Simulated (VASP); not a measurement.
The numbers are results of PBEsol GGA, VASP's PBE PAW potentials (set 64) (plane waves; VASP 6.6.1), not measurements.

A VASP calculation is set up with these files.

INCAR:
```
SYSTEM = CaGaSi
PREC = Accurate
ENCUT = 400
EDIFF = 1E-7
NELM = 100
ALGO = Normal
LREAL = .FALSE.
LASPH = .TRUE.
ISMEAR = 0
SIGMA = 0.05
GGA = PS
LMAXMIX = 4
LWAVE = .FALSE.
LCHARG = .FALSE.
LORBIT = 11
ICHARG = 11
```

**KPOINTS**
```
k-points along high-symmetry lines
10
Line-mode
Reciprocal
  0.000000   0.000000   0.000000 ! GAMMA
  0.500000   0.000000   0.000000 ! M

  0.500000   0.000000   0.000000 ! M
  0.333333   0.333333   0.000000 ! K

  0.333333   0.333333   0.000000 ! K
  0.000000   0.000000   0.000000 ! GAMMA

  0.000000   0.000000   0.000000 ! GAMMA
  0.000000   0.000000   0.500000 ! A

  0.000000   0.000000   0.500000 ! A
  0.500000   0.000000   0.500000 ! L

  0.500000   0.000000   0.500000 ! L
  0.333333   0.333333   0.500000 ! H

  0.333333   0.333333   0.500000 ! H
  0.000000   0.000000   0.500000 ! A

  0.500000   0.000000   0.500000 ! L
  0.500000   0.000000   0.000000 ! M

  0.333333   0.333333   0.500000 ! H
  0.333333   0.333333   0.000000 ! K
```

**POSCAR**
```
CaGaSi
4.0995080
  1.0000000263   0.0000000000   0.0000000000
 -0.5000000132   0.8660254080   0.0000000000
  0.0000000000   0.0000000000   1.0459382057
Ca Ga Si
1 1 1
direct
  0.6666670000   0.3333330000   0.0000000000
  0.0000000000   0.0000000000   0.5000000000
  0.3333330000   0.6666670000   0.5000000000
```

POTCAR, in this order: Ca_sv Ga_d Si (PBE.64 set). Program: vasp_std. Read from the step before: CHGCAR.

What VASP printed:

OSZICAR:
```
       N       E                     dE             d eps       ncg     rms          rms(c)
DAV:   1     0.162103548104E+03    0.16210E+03   -0.12059E+04  3069   0.173E+03
DAV:   2     0.469803643110E+00   -0.16163E+03   -0.15963E+03  3145   0.380E+02
DAV:   3    -0.115130388075E+02   -0.11983E+02   -0.11842E+02  5696   0.941E+01
DAV:   4    -0.118629814914E+02   -0.34994E+00   -0.34916E+00  3980   0.122E+01
DAV:   5    -0.118787084430E+02   -0.15727E-01   -0.15721E-01  5171   0.195E+00
DAV:   6    -0.118788924731E+02   -0.18403E-03   -0.18402E-03  4169   0.231E-01
DAV:   7    -0.118788992527E+02   -0.67797E-05   -0.67788E-05  5090   0.344E-02
DAV:   8    -0.118788994277E+02   -0.17494E-06   -0.17542E-06  4491   0.523E-03
DAV:   9    -0.118788994431E+02   -0.15395E-07   -0.14838E-07  3986   0.980E-04
   1 F= -.11878899E+02 E0= -.11878876E+02  d E =-.477296E-04
```

File OUTCAR:
```
 val. band max:        5.2512694523   @ k =   0.3333   0.3333   0.1111

 cond. band min:       5.4123382513   @ k =   0.2222   0.0000   0.0000



 k-point     1 :       0.0000    0.0000    0.0000
  band No.  band energies     occupation
      1     -35.3297      2.00000
      2     -16.5160      2.00000
      3     -16.3961      2.00000
      4     -16.3961      2.00000
      5      -9.7926      2.00000
      6      -9.7926      2.00000
      7      -9.7606      2.00000
      8      -9.6825      2.00000
      9      -9.6825      2.00000
     10      -5.4974      2.00000
     11       3.5781      2.00000
     12       3.9424      2.00000
     13       3.9424      2.00000
     14       5.4870      0.00001
     15       5.8175      0.00000
     16       7.9388      0.00000
     17       7.9388      0.00000

 k-point     2 :       0.0556    0.0000    0.0000
  band No.  band energies     occupation
      1     -35.3296      2.00000
      2     -16.5156      2.00000
      3     -16.3988      2.00000
      4     -16.3967      2.00000
      5      -9.7938      2.00000
      6      -9.7916      2.00000
      7      -9.7586      2.00000
      8      -9.6828      2.00000
      9      -9.6827      2.00000
     10      -5.4621      2.00000
     11       3.5573      2.00000
     12       3.5896      2.00000
     13       3.8916      2.00000
     14       5.5133      0.00000
     15       6.1643      0.00000
     16       7.7876      0.00000
     17       8.0065      0.00000

 k-point     3 :       0.1111    0.0000    0.0000
  band No.  band energies     occupation
      1     -35.3291      2.00000
      2     -16.5145      2.00000
      3     -16.4068      2.00000
      4     -16.3984      2.00000
      5      -9.7968      2.00000
      6      -9.7886      2.00000
      7      -9.7533      2.00000
      8      -9.6835      2.00000
      9      -9.6830      2.00000
     10      -5.3567      2.00000
     11       2.8026      2.00000
     12       3.6242      2.00000
...
```

The density is held fixed in this step, so its total energy and stress have no physical meaning.

The structure comes from a computed database's CaGaSi entry (P-6m2); how it stands against other phases isn't given here. It was relaxed first. The electron count is odd and the run is not spin-polarised, which forces a metal.
